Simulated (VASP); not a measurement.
ZnGeP2 (chalcopyrite) relaxed at rising pressure, in one space group throughout; other phases were not tried. The pressures are those reached. Calculation: PBE GGA, VASP's PBE PAW potentials (set 64) (plane waves; VASP 6.6.1).

```tsv
P (GPa)	V (Å³/atom)	k-mesh
-0.05	20.514	6×6×6
5.12	19.304	6×6×6
9.94	18.449	6×6×6
19.96	17.137	6×6×6
30.02	16.173	6×6×6
```

### Question
Fit an equation of state and predict the volume at 44.95 GPa.

### Answer
Least squares on the third-order Birch-Murnaghan form, P = (3B0/2)(y⁷ − y⁵)[1 + (3/4)(B′ − 4)(y² − 1)] with y = (V0/V)^(1/3), gives V0 = 20.498 Å³/atom, B0 = 75 GPa and B′ = 4.4, and so 15.113 Å³/atom. The run gave 15.106 Å³/atom, -0.0 % from the fit.

Pressures at which the relaxation failed are left out.

The compound is ZnGeP2 in the chalcopyrite structure.
